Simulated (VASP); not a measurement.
Method: PBE GGA, VASP's PBE PAW potentials (set 64) (plane waves; VASP). For the first row: Settings: 400 eV cut-off, 7×7×7 Γ-centred mesh, tetrahedra with Blöchl corrections, potentials Zn Si P.

```csv
system,energy (eV/atom)
ZnSiP₂ (chalcopyrite),-4.6504
Zn (hcp),-1.1046
Si (diamond),-5.4240
P (black),-5.3761
```

The references are the elements' solids at the same level; no temperature or zero-point terms are added.  Without a dispersion term in the relaxation, distances and binding between the weakly bound layers, chains or molecules are unreliable, and so is what depends on them.

What is the formation energy per atom of ZnSiP₂?

The references average (2×(-1.1046) + 2×(-5.4240) + 4×(-5.3761))/8 = -4.3202 eV, so the formation energy is -4.6504 − (-4.3202) = -0.330 eV/atom.
